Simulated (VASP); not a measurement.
Output of a VASP run:

OSZICAR:
```
       N       E                     dE             d eps       ncg     rms          rms(c)
DAV:   1     0.143841173054E+03    0.14384E+03   -0.10110E+04   840   0.138E+03
DAV:   2     0.100974370984E+01   -0.14283E+03   -0.14040E+03   906   0.368E+02
DAV:   3    -0.106133148451E+02   -0.11623E+02   -0.11573E+02  1062   0.101E+02
DAV:   4    -0.108262511709E+02   -0.21294E+00   -0.21277E+00   984   0.144E+01
DAV:   5    -0.108304132825E+02   -0.41621E-02   -0.41619E-02  1114   0.208E+00    0.368E+00
DAV:   6    -0.100153979671E+02    0.81502E+00   -0.18235E+00   956   0.663E+00    0.294E+00
DAV:   7    -0.996343234240E+01    0.51966E-01   -0.23214E-01   972   0.240E+00    0.193E+00
DAV:   8    -0.997254851605E+01   -0.91162E-02   -0.18448E-02   906   0.128E+00    0.590E-01
DAV:   9    -0.997252216061E+01    0.26355E-04   -0.29827E-04  1098   0.153E-01    0.521E-01
DAV:  10    -0.997445748320E+01   -0.19353E-02   -0.64588E-03   870   0.487E-01    0.280E-01
DAV:  11    -0.997439618261E+01    0.61301E-04   -0.27888E-04   984   0.121E-01    0.140E-01
DAV:  12    -0.997441519434E+01   -0.19012E-04   -0.21569E-04   858   0.103E-01    0.811E-02
DAV:  13    -0.997441760520E+01   -0.24109E-05   -0.13349E-05   902   0.245E-02    0.362E-02
DAV:  14    -0.997441568245E+01    0.19228E-05   -0.66235E-06   934   0.166E-02    0.619E-03
DAV:  15    -0.997441568928E+01   -0.68328E-08   -0.15212E-06  1002   0.646E-03    0.514E-03
DAV:  16    -0.997441563977E+01    0.49514E-07   -0.44187E-08   708   0.131E-03
   1 F= -.99744156E+01 E0= -.99744156E+01  d E =-.553339E-15
```

File OUTCAR:
```
------------------------ aborting loop because EDIFF is reached ----------------------------------------
  FORCE on cell =-STRESS in cart. coord.  units (eV):
  Direction    XX          YY          ZZ          XY          YZ          ZX
  --------------------------------------------------------------------------------------
  Total       -0.0235926     -0.2808133     -0.0235926      0.0000000      0.0000000      0.0000000
  in kB       -0.5295908     -6.3035162     -0.5295908      0.0000000      0.0000000      0.0000000
  external PRESSURE =      -2.4542326 kB  Pullay stress =       0.0000000 kB
  volume of cell :       71.37
      direct lattice vectors                 reciprocal lattice vectors
     0.000000000  3.325185092  3.276044426    -0.152623083  0.150367569  0.152623083
     3.276044426  0.000000000  3.276044426     0.152623083 -0.150367569  0.152623083
     3.276044426  3.325185092  0.000000000     0.152623083  0.150367569 -0.152623083
 POSITION                                       TOTAL-FORCE (eV/Angst)
 -----------------------------------------------------------------------------------
      1.63802      1.66259      1.63802        -0.000000      0.000000     -0.000000
      4.91407      4.98778      4.91407         0.000000     -0.000000      0.000000
      0.00000      0.00000      0.00000         0.000000      0.000000      0.000000
 -----------------------------------------------------------------------------------
    total drift:                                0.000000      0.000000      0.000000
  FREE ENERGIE OF THE ION-ELECTRON SYSTEM (eV)
  ---------------------------------------------------
  free  energy   TOTEN  =        -9.9744156398 eV

  energy  without entropy=       -9.9744156398  energy(sigma->0) =       -9.97441564
```
(Selected blocks of OUTCAR.)

### POSCAR
```
Na2S
1
    0.0000000000     3.3251850920     3.2760444256
    3.2760444256     0.0000000000     3.2760444256
    3.2760444256     3.3251850920     0.0000000000
Na S
2 1
Direct
  0.2500000000   0.2500000000   0.2500000000
  0.7500000000   0.7500000000   0.7500000000
  0.0000000000   0.0000000000   0.0000000000
```

Problem. Reconstruct the remaining input files.

Solution. Several could match; the one computed here: the input of the run itself, PBE GGA, plane waves, VASP's PBE PAW potentials (set 64).

INCAR:
```
# general
SYSTEM = Na2S
PREC   = Accurate
ENCUT  = 480   # plane-wave cut-off (eV)
LREAL  = F   # projection in real space or not
LASPH  = T   # aspherical one-centre terms

# electronic loop
EDIFF  = 1E-7
NELM   = 100   # most electronic steps
ALGO   = Normal   # blocked Davidson

# smearing
ISMEAR = 0
SIGMA  = 0.05   # width (eV)

# functional
GGA    = PE

# ions
ISIF   = 2   # forces and stress, cell fixed

# output
LWAVE  = F
LCHARG = F
```

### KPOINTS
```
Automatic mesh
0
Gamma
6 6 6
0 0 0
```

POTCAR, in this order: Na_pv S (PBE.64 set). Program: vasp_std.

The compound is Na2S in the antifluorite structure. This cell was strained or had an atom moved on purpose.
